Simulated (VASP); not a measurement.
All values below come from PBEsol GGA, VASP's PBE PAW potentials (set 64) (plane waves; VASP).

A VASP calculation is set up with these files.

POSCAR:
```
CaHI
1.0
  3.9717882789   0.0000000000   0.0000000000
  0.0000000000   3.9717882789   0.0000000000
  0.0000000000   0.0000000000   8.7465595635
Ca H I
2 2 2
Cart
  0.0000000000   1.9858941395   1.1938140121
  1.9858941395   0.0000000000   7.5527455514
  1.9858941395   1.9858941395   8.7465595635
  0.0000000000   0.0000000000   8.7465595635
  0.0000000000   1.9858941395   6.0012909883
  1.9858941395   0.0000000000   2.7452685752
```

**KPOINTS**
```
Automatic mesh
0
Gamma
5 5 3
0 0 0
```

**INCAR**
```
NSW  =  60
ISIF  =  3   ! ions, shape and volume
ALGO  =  Normal   ! blocked Davidson
LREAL  =  .FALSE.
NELM  =  100
SYSTEM  =  CaHI
ENCUT  =  400   ! plane-wave cut-off (eV)
LASPH  =  .TRUE.
EDIFF  =  1E-6
LCHARG  =  .FALSE.
LMAXMIX  =  4   ! l cut-off of mixed one-centre charges
LWAVE  =  .FALSE.
PREC  =  Accurate
SIGMA  =  0.05
GGA  =  PS   ! PBEsol
EDIFFG  =  -0.02   ! ionic stop
IBRION  =  2
ISMEAR  =  0   ! Gaussian
```

POTCAR, in this order: Ca_sv H I (PBE.64 set). Program: vasp_std.

Output

### OSZICAR
```
       N       E                     dE             d eps       ncg     rms          rms(c)
DAV:   1     0.243474482133E+03    0.24347E+03   -0.14448E+04   536   0.118E+03
DAV:   2    -0.284274280471E+01   -0.24632E+03   -0.24267E+03   614   0.331E+02
DAV:   3    -0.213599933372E+02   -0.18517E+02   -0.18469E+02   880   0.721E+01
DAV:   4    -0.224953491402E+02   -0.11354E+01   -0.11340E+01   830   0.167E+01
DAV:   5    -0.225315456565E+02   -0.36197E-01   -0.36195E-01   794   0.221E+00    0.795E+00
DAV:   6    -0.214939532819E+02    0.10376E+01   -0.17783E+00   606   0.642E+00    0.405E+00
DAV:   7    -0.212172360483E+02    0.27672E+00   -0.13145E+00   654   0.585E+00    0.121E+00
DAV:   8    -0.212334759181E+02   -0.16240E-01   -0.19057E-01   770   0.232E+00    0.877E-01
DAV:   9    -0.212335069577E+02   -0.31040E-04   -0.54261E-03   796   0.399E-01    0.584E-01
DAV:  10    -0.212346477822E+02   -0.11408E-02   -0.83415E-03   668   0.481E-01    0.161E-01
DAV:  11    -0.212347264835E+02   -0.78701E-04   -0.10379E-03   736   0.176E-01    0.175E-01
DAV:  12    -0.212347213894E+02    0.50941E-05   -0.18499E-04   668   0.547E-02    0.775E-02
DAV:  13    -0.212347537606E+02   -0.32371E-04   -0.70950E-05   636   0.396E-02    0.228E-02
DAV:  14    -0.212347538812E+02   -0.12061E-06   -0.47599E-06   588   0.138E-02
   1 F= -.21234754E+02 E0= -.21234754E+02  d E =-.212348E+02
```

File OUTCAR:
```
------------------------ aborting loop because EDIFF is reached ----------------------------------------
  FORCE on cell =-STRESS in cart. coord.  units (eV):
  Direction    XX          YY          ZZ          XY          YZ          ZX
  --------------------------------------------------------------------------------------
  Total        0.0311449      0.0311449     -0.0437126      0.0000000      0.0000000      0.0000000
  in kB        0.3616499      0.3616499     -0.5075838      0.0000000      0.0000000      0.0000000
  external PRESSURE =       0.0719053 kB  Pullay stress =       0.0000000 kB
  volume of cell :      137.98
      direct lattice vectors                 reciprocal lattice vectors
     3.971788279  0.000000000  0.000000000     0.251775757  0.000000000  0.000000000
     0.000000000  3.971788279  0.000000000     0.000000000  0.251775757  0.000000000
     0.000000000  0.000000000  8.746559563     0.000000000  0.000000000  0.114330668
 POSITION                                       TOTAL-FORCE (eV/Angst)
 -----------------------------------------------------------------------------------
      0.00000      1.98589      1.19381        -0.000000     -0.000000     -0.000921
      1.98589      0.00000      7.55275         0.000000     -0.000000      0.000921
      1.98589      1.98589      0.00000         0.000000     -0.000000      0.000000
      0.00000      0.00000      0.00000         0.000000      0.000000      0.000000
      0.00000      1.98589      6.00129        -0.000000     -0.000000     -0.003479
      1.98589      0.00000      2.74527         0.000000     -0.000000      0.003479
 -----------------------------------------------------------------------------------
    total drift:                                0.000000      0.000000     -0.000000
  FREE ENERGIE OF THE ION-ELECTRON SYSTEM (eV)
  ---------------------------------------------------
  free  energy   TOTEN  =       -21.2347538812 eV

  energy  without entropy=      -21.2347538812  energy(sigma->0) =      -21.23475388

 reached required accuracy - stopping structural energy minimisation
```
(Selected blocks of OUTCAR.)

**OUTCAR**
```
 val. band max:        2.3241799787   @ k =   0.0000   0.0000   0.3333

 cond. band min:       5.8290728849   @ k =   0.4000   0.4000   0.0000


 Fermi energy:         2.5455119658

 k-point     1 :       0.0000    0.0000    0.0000
  band No.  band energies     occupation
      1     -36.7834      2.00000
      2     -36.7607      2.00000
      3     -17.9908      2.00000
      4     -17.8761      2.00000
      5     -17.8636      2.00000
      6     -17.8636      2.00000
      7     -17.8009      2.00000
      8     -17.8009      2.00000
      9      -9.4761      2.00000
     10      -9.1883      2.00000
     11      -1.8396      2.00000
     12       0.8988      2.00000
     13       1.3156      2.00000
     14       1.4117      2.00000
     15       1.7468      2.00000
     16       1.7468      2.00000
     17       2.0168      2.00000
     18       2.0168      2.00000
     19       5.8771      0.00000
     20       6.2750      0.00000
     21       7.0134      0.00000
     22       7.0134      0.00000

 k-point     2 :       0.2000    0.0000    0.0000
  band No.  band energies     occupation
      1     -36.7796      2.00000
      2     -36.7612      2.00000
      3     -17.9836      2.00000
      4     -17.9248      2.00000
      5     -17.8548      2.00000
      6     -17.8476      2.00000
      7     -17.8317      2.00000
      8     -17.8040      2.00000
      9      -9.3323      2.00000
     10      -9.0932      2.00000
     11      -1.5451      2.00000
     12       0.3937      2.00000
     13       0.5785      2.00000
     14       1.0275      2.00000
     15       1.6521      2.00000
     16       1.8316      2.00000
     17       1.8919      2.00000
     18       2.0394      2.00000
     19       6.1132      0.00000
     20       6.3035      0.00000
     21       6.7441      0.00000
     22       6.9880      0.00000

 k-point     3 :       0.4000    0.0000    0.0000
  band No.  band energies     occupation
      1     -36.7713      2.00000
...
```

The band edges are the extremes on the 5×5×3 mesh only. It has no points on the in-plane zone boundary, and the lowest conduction state sits at its outermost point, so the gap read from them is an upper bound that a denser mesh or a band path can lower.

Spin-orbit coupling is left out, though it shifts the bands of the heavy elements here.

The structure comes from a computed database's CaHI entry (P4/nmm); how it stands against other phases isn't given here. It was relaxed first, which changed the volume by -9 %. The start is the result of an earlier pass.
